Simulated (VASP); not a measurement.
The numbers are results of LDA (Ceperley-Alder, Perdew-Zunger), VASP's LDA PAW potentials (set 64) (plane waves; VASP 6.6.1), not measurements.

Input for VASP

### INCAR
```
# general
SYSTEM              = CdTe
PREC                = Accurate
ENCUT               = 500
LREAL               = .False.
LASPH               = .True.

# electronic loop
EDIFF               = 1E-6
NELM                = 100
ALGO                = Normal
LMAXMIX             = 4

# smearing
ISMEAR              = 0
SIGMA               = 0.05

# ions
IBRION              = 2
NSW                 = 30
ISIF                = 3
EDIFFG              = -0.01

# output
LWAVE               = .False.
LCHARG              = .False.

# other
LATTICE_CONSTRAINTS = .FALSE. .FALSE. .TRUE.
```

POSCAR:
```
CdTe
1
    4.4881873002     0.0000000000     0.0000000000
    0.0000000000     4.4881873002     0.0000000000
    0.0000000000     0.0000000000     6.4499731192
Cd Te
2 2
Direct
  0.0000000000   0.0000000000   0.0000000000
  0.5000000000   0.5000000000   0.5000000000
  0.5000000000   0.0000000000   0.2500000000
  0.0000000000   0.5000000000   0.7500000000
```

KPOINTS:
```
K-points
0
G
  5 5 4
0 0 0
```

POTCAR, in this order: Cd Te (LDA.64 set). Program: vasp_std.

Output of the run:

OSZICAR:
```
       N       E                     dE             d eps       ncg     rms          rms(c)
DAV:   1     0.231900654375E+03    0.23190E+03   -0.16335E+04   792   0.139E+03
DAV:   2    -0.822465619456E+00   -0.23272E+03   -0.22698E+03   894   0.337E+02
DAV:   3    -0.124221175582E+02   -0.11600E+02   -0.11570E+02   918   0.764E+01
DAV:   4    -0.125673648160E+02   -0.14525E+00   -0.14521E+00  1012   0.773E+00
DAV:   5    -0.125689841069E+02   -0.16193E-02   -0.16192E-02   938   0.790E-01    0.910E+00
DAV:   6    -0.121251958668E+02    0.44379E+00   -0.10631E+00   880   0.115E+01    0.704E+00
DAV:   7    -0.120849390875E+02    0.40257E-01   -0.37794E-01   828   0.350E+00    0.223E+00
DAV:   8    -0.120798821419E+02    0.50569E-02   -0.39264E-02   852   0.233E+00    0.837E-01
DAV:   9    -0.120794638709E+02    0.41827E-03   -0.41345E-03   888   0.658E-01    0.234E-01
DAV:  10    -0.120793237089E+02    0.14016E-03   -0.55981E-04   896   0.236E-01    0.777E-02
DAV:  11    -0.120793189026E+02    0.48063E-05   -0.22032E-04   852   0.142E-01    0.236E-02
DAV:  12    -0.120793172793E+02    0.16234E-05   -0.21127E-05   882   0.512E-02    0.147E-02
DAV:  13    -0.120793180711E+02   -0.79186E-06   -0.26385E-06   714   0.753E-03
   1 F= -.12079318E+02 E0= -.12079318E+02  d E =-.120793E+02
       N       E                     dE             d eps       ncg     rms          rms(c)
DAV:   1    -0.120980299240E+02   -0.18713E-01   -0.53068E-01   846   0.699E+00    0.963E-01
DAV:   2    -0.120840539601E+02    0.13976E-01   -0.39787E-02   876   0.265E+00    0.359E-01
DAV:   3    -0.120821943917E+02    0.18596E-02   -0.35120E-03   864   0.506E-01    0.282E-01
DAV:   4    -0.120816296486E+02    0.56474E-03   -0.68045E-04   816   0.221E-01    0.462E-02
DAV:   5    -0.120815981200E+02    0.31529E-04   -0.12353E-04   894   0.127E-01    0.342E-02
DAV:   6    -0.120815986527E+02   -0.53268E-06   -0.17836E-05   836   0.394E-02    0.138E-02
DAV:   7    -0.120815975611E+02    0.10916E-05   -0.56956E-06   738   0.295E-02    0.261E-03
DAV:   8    -0.120815975995E+02   -0.38452E-07   -0.42440E-07   438   0.684E-03
   2 F= -.12081598E+02 E0= -.12081598E+02  d E =-.227953E-02
       N       E                     dE             d eps       ncg     rms          rms(c)
DAV:   1    -0.120874706570E+02   -0.58731E-02   -0.17692E-01   846   0.403E+00    0.553E-01
DAV:   2    -0.120828058600E+02    0.46648E-02   -0.13281E-02   864   0.153E+00    0.206E-01
DAV:   3    -0.120821841619E+02    0.62170E-03   -0.11841E-03   864   0.293E-01    0.161E-01
DAV:   4    -0.120819986983E+02    0.18546E-03   -0.22560E-04   816   0.127E-01    0.264E-02
DAV:   5    -0.120819880637E+02    0.10635E-04   -0.42039E-05   894   0.742E-02    0.196E-02
DAV:   6    -0.120819882604E+02   -0.19673E-06   -0.62759E-06   810   0.237E-02
   3 F= -.12081988E+02 E0= -.12081988E+02  d E =-.267019E-02
       N       E                     dE             d eps       ncg     rms          rms(c)
DAV:   1    -0.120825143907E+02   -0.52633E-03   -0.17268E-02   846   0.125E+00    0.173E-01
DAV:   2    -0.120820523440E+02    0.46205E-03   -0.13090E-03   858   0.478E-01    0.638E-02
DAV:   3    -0.120819908756E+02    0.61468E-04   -0.11955E-04   864   0.922E-02    0.499E-02
DAV:   4    -0.120819730059E+02    0.17870E-04   -0.21963E-05   816   0.399E-02    0.835E-03
DAV:   5    -0.120819719142E+02    0.10917E-05   -0.43290E-06   834   0.239E-02    0.615E-03
DAV:   6    -0.120819719316E+02   -0.17424E-07   -0.62324E-07   426   0.788E-03
   4 F= -.12081972E+02 E0= -.12081972E+02  d E =-.265386E-02
```

OUTCAR:
```
------------------------ aborting loop because EDIFF is reached ----------------------------------------
  FORCE on cell =-STRESS in cart. coord.  units (eV):
  Direction    XX          YY          ZZ          XY          YZ          ZX
  --------------------------------------------------------------------------------------
  Total        0.4836501      0.4836501     -0.0325479      0.0000000      0.0000000      0.0000000
  in kB        5.8990860      5.8990860     -0.3969865      0.0000000      0.0000000      0.0000000
  external PRESSURE =       3.8003951 kB  Pullay stress =       0.0000000 kB
  volume of cell :      131.36
      direct lattice vectors                 reciprocal lattice vectors
     4.488187300  0.000000000  0.000000000     0.222807101  0.000000000  0.000000000
     0.000000000  4.488187300  0.000000000     0.000000000  0.222807101  0.000000000
     0.000000000  0.000000000  6.521015397     0.000000000  0.000000000  0.153350351
  FREE ENERGIE OF THE ION-ELECTRON SYSTEM (eV)
  ---------------------------------------------------
  free  energy   TOTEN  =       -12.0819719316 eV

  energy  without entropy=      -12.0819719316  energy(sigma->0) =      -12.08197193

 reached required accuracy - stopping structural energy minimisation
```
(Selected blocks of OUTCAR.)

CONTCAR:
```
CdTe
   1.00000000000000
     4.4881873001999999    0.0000000000000000    0.0000000000000000
     0.0000000000000000    4.4881873001999999    0.0000000000000000
     0.0000000000000000    0.0000000000000000    6.5210153969261571
  Cd              Te
     2     2
Direct
     0.0000000000000000    0.0000000000000000    1.0000000000000000
     0.5000000000000000    0.5000000000000000    0.5000000000000000
     0.5000000000000000    0.0000000000000000    0.2500000000000000
     0.0000000000000000    0.5000000000000000    0.7500000000000000
```

The compound is CdTe in the zinc blende structure. This cell is a film held at an in-plane strain of -1 % and -1 %. Symmetry was kept, so distortions that lower it aren't found.
